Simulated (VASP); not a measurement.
All values below come from PBE GGA, VASP's PBE PAW potentials (set 64) (plane waves; VASP 6.6.1).

The input files of a VASP run:

**POSCAR**
```
Ni3Fe(100) slab
1
    3.5435034014     0.0000000000     0.0000000000
    0.0000000000     3.5435034014     0.0000000000
    0.0000000000     0.0000000000    25.6030597877
Fe Ni
3 9
Direct
  0.0000000000   0.0000000000   0.3263162782
  0.0000000000   0.0000000000   0.4656292956
  0.0000000000   0.0000000000   0.6066035238
  0.5000000000   0.5000000000   0.3293492318
  0.0000000000   0.5000000000   0.3955513816
  0.5000000000   0.0000000000   0.3955513816
  0.5000000000   0.5000000000   0.4654762500
  0.0000000000   0.5000000000   0.5347794196
  0.5000000000   0.0000000000   0.5347794196
  0.5000000000   0.5000000000   0.6041236566
  0.0000000000   0.5000000000   0.6709200808
  0.5000000000   0.0000000000   0.6709200808
```

INCAR:
```
ALGO=Normal
DIPOL=0.5 0.5 0.5
EDIFF=1E-6
ENCUT=400
GGA=PE
IDIPOL=3
ISMEAR=1
ISPIN=2
LASPH=.True.
LCHARG=.False.
LDIPOL=.True.
LMAXMIX=4
LORBIT=11
LREAL=.False.
LVHAR=.True.
LWAVE=.False.
MAGMOM=3*3.0 9*0.7
NELM=100
NELMIN=4
PREC=Normal
SIGMA=0.1
SYSTEM=Ni3Fe(100) slab
```

**KPOINTS**
```
Automatic mesh
0
Gamma
8 8 1
0 0 0
```

POTCAR, in this order: Fe Ni (PBE.64 set). Program: vasp_std. Read from the step before: WAVECAR.

What VASP printed:

**OSZICAR**
```
       N       E                     dE             d eps       ncg     rms          rms(c)
DAV:   1    -0.715493622253E+02   -0.71549E+02   -0.62408E-01  8304   0.863E+00    0.466E+00
DAV:   2    -0.129135191445E+03   -0.57586E+02   -0.54150E+01  7348   0.179E+02    0.813E+01
DAV:   3    -0.744644860261E+02    0.54671E+02   -0.64649E+01  8508   0.648E+01    0.227E+01
DAV:   4    -0.713372059587E+02    0.31273E+01   -0.87754E+00  7248   0.438E+01    0.590E+00
DAV:   5    -0.713721729352E+02   -0.34967E-01   -0.16222E+00  6228   0.144E+01    0.268E+00
DAV:   6    -0.713946261394E+02   -0.22453E-01   -0.28904E-01  4888   0.690E+00    0.201E+00
DAV:   7    -0.713932951598E+02    0.13310E-02   -0.83856E-02  4988   0.514E+00    0.140E+00
DAV:   8    -0.713889327876E+02    0.43624E-02   -0.15539E-02  5304   0.215E+00    0.947E-01
DAV:   9    -0.713897461520E+02   -0.81336E-03   -0.84675E-03  5040   0.197E+00    0.950E-01
DAV:  10    -0.713877034210E+02    0.20427E-02   -0.57946E-03  5540   0.148E+00    0.429E-01
DAV:  11    -0.713887177113E+02   -0.10143E-02   -0.30879E-03  6244   0.940E-01    0.447E-01
DAV:  12    -0.713907692720E+02   -0.20516E-02   -0.13477E-03  4944   0.542E-01    0.357E-01
DAV:  13    -0.713953287807E+02   -0.45595E-02   -0.14955E-03  5236   0.551E-01    0.236E-01
DAV:  14    -0.713967761730E+02   -0.14474E-02   -0.78272E-04  5168   0.531E-01    0.169E-01
DAV:  15    -0.713982545029E+02   -0.14783E-02   -0.42754E-04  4984   0.338E-01    0.157E-01
DAV:  16    -0.713990876822E+02   -0.83318E-03   -0.23274E-04  5176   0.265E-01    0.151E-01
DAV:  17    -0.713999211053E+02   -0.83342E-03   -0.15964E-04  4980   0.171E-01    0.981E-02
DAV:  18    -0.713999429730E+02   -0.21868E-04   -0.14121E-04  5560   0.109E-01    0.482E-02
DAV:  19    -0.713997504769E+02    0.19250E-03   -0.59802E-05  4900   0.858E-02    0.737E-02
DAV:  20    -0.713994332020E+02    0.31727E-03   -0.23780E-05  4632   0.440E-02    0.792E-02
DAV:  21    -0.713996563502E+02   -0.22315E-03   -0.66669E-06  4236   0.402E-02    0.103E-01
DAV:  22    -0.713995458701E+02    0.11048E-03   -0.23312E-05  5092   0.783E-02    0.575E-02
DAV:  23    -0.713997001169E+02   -0.15425E-03   -0.15752E-05  5128   0.469E-02    0.344E-02
DAV:  24    -0.713999840174E+02   -0.28390E-03   -0.89505E-06  4524   0.197E-02    0.293E-02
DAV:  25    -0.714002690755E+02   -0.28506E-03   -0.69933E-06  3788   0.225E-02    0.172E-02
DAV:  26    -0.714005111238E+02   -0.24205E-03   -0.12082E-05  4296   0.244E-02    0.142E-02
DAV:  27    -0.714005416591E+02   -0.30535E-04   -0.27398E-06  3656   0.161E-02    0.736E-03
DAV:  28    -0.714005741669E+02   -0.32508E-04   -0.13204E-06  3152   0.111E-02    0.234E-03
DAV:  29    -0.714006011486E+02   -0.26982E-04   -0.99471E-07  3032   0.554E-03    0.218E-03
DAV:  30    -0.714006089007E+02   -0.77521E-05   -0.18855E-07  2784   0.463E-03    0.205E-03
DAV:  31    -0.714006161047E+02   -0.72040E-05   -0.12611E-07  2704   0.410E-03    0.120E-03
DAV:  32    -0.714006304460E+02   -0.14341E-04   -0.12077E-07  2744   0.165E-03    0.996E-04
DAV:  33    -0.714006368244E+02   -0.63785E-05   -0.53267E-08  2752   0.184E-03    0.671E-04
DAV:  34    -0.714006415894E+02   -0.47650E-05   -0.38482E-08  2684   0.115E-03    0.706E-04
DAV:  35    -0.714006481265E+02   -0.65370E-05   -0.58908E-08  2700   0.101E-03    0.495E-04
DAV:  36    -0.714006519564E+02   -0.38300E-05   -0.36612E-08  2688   0.808E-04    0.695E-04
DAV:  37    -0.714006547350E+02   -0.27785E-05   -0.45222E-08  2656   0.145E-03    0.451E-04
DAV:  38    -0.714006557351E+02   -0.10001E-05   -0.20729E-08  2672   0.798E-04    0.345E-04
DAV:  39    -0.714006561106E+02   -0.37549E-06   -0.51096E-09  2592   0.438E-04
   1 F= -.71400656E+02 E0= -.71399652E+02  d E =-.301306E-02  mag=    14.4666
```

**OUTCAR**
```
------------------------ aborting loop because EDIFF is reached ----------------------------------------
  FORCE on cell =-STRESS in cart. coord.  units (eV):
  Direction    XX          YY          ZZ          XY          YZ          ZX
  --------------------------------------------------------------------------------------
  Total       -4.1496033     -4.1496033     -1.2236797      0.0000000     -0.0000000      0.0000000
  in kB      -20.6804311    -20.6804311     -6.0984682      0.0000000     -0.0000000      0.0000000
  external PRESSURE =     -15.8197768 kB  Pullay stress =       0.0000000 kB
  volume of cell :      321.48
      direct lattice vectors                 reciprocal lattice vectors
     3.543503401  0.000000000  0.000000000     0.282206587  0.000000000  0.000000000
     0.000000000  3.543503401  0.000000000     0.000000000  0.282206587  0.000000000
     0.000000000  0.000000000 25.603059788     0.000000000  0.000000000  0.039057832
 POSITION                                       TOTAL-FORCE (eV/Angst)
 -----------------------------------------------------------------------------------
      0.00000      0.00000      8.35470        -0.000000      0.000000     -0.010087
      0.00000      0.00000     11.92153         0.000000      0.000000      0.021510
      0.00000      0.00000     15.53091         0.000000      0.000000     -0.039167
      1.77175      1.77175      8.43235         0.000000     -0.000000      0.024374
      0.00000      1.77175     10.12733         0.000000     -0.000000      0.033487
      1.77175      0.00000     10.12733         0.000000      0.000000      0.033487
      1.77175      1.77175     11.91762         0.000000      0.000000      0.036627
      0.00000      1.77175     13.69199        -0.000000      0.000000     -0.023783
      1.77175      0.00000     13.69199         0.000000      0.000000     -0.023783
      1.77175      1.77175     15.46741         0.000000     -0.000000      0.002059
      0.00000      1.77175     17.17761        -0.000000      0.000000     -0.027362
      1.77175      0.00000     17.17761         0.000000      0.000000     -0.027362
 -----------------------------------------------------------------------------------
    total drift:                                0.000000      0.000000     -0.003744
  FREE ENERGIE OF THE ION-ELECTRON SYSTEM (eV)
  ---------------------------------------------------
  free  energy   TOTEN  =       -71.4006561106 eV

  energy  without entropy=      -71.3976430552  energy(sigma->0) =      -71.39965176

 total charge

# of ion       s       p       d       tot
------------------------------------------
    1        0.448   0.351   6.084   6.882
    2        0.472   0.498   6.108   7.078
    3        0.477   0.512   6.143   7.132
    4        0.494   0.378   8.339   9.212
    5        0.504   0.510   8.326   9.340
    6        0.504   0.510   8.326   9.340
    7        0.502   0.505   8.318   9.325
    8        0.500   0.502   8.312   9.314
    9        0.500   0.502   8.312   9.314
   10        0.507   0.519   8.323   9.349
   11        0.488   0.359   8.339   9.185
   12        0.488   0.359   8.339   9.185
--------------------------------------------------
tot          5.883   5.504  93.269 104.656

 magnetization (x)

# of ion       s       p       d       tot
------------------------------------------
    1        0.024  -0.001   3.026   3.048
    2        0.012  -0.001   2.892   2.903
    3        0.008  -0.004   2.811   2.815
    4       -0.018  -0.036   0.703   0.649
    5       -0.018  -0.045   0.678   0.615
    6       -0.018  -0.045   0.678   0.615
    7       -0.016  -0.043   0.688   0.629
    8       -0.017  -0.044   0.702   0.641
    9       -0.017  -0.044   0.702   0.641
   10       -0.018  -0.044   0.694   0.632
   11       -0.011  -0.026   0.717   0.680
   12       -0.011  -0.026   0.717   0.680
--------------------------------------------------
tot         -0.099  -0.360  15.007  14.549
```
(Selected blocks of OUTCAR.)

The run did not end as a converged relaxation.

The cell is a thin slab with vacuum, built from Ni3Fe (L1_2): (100) face.
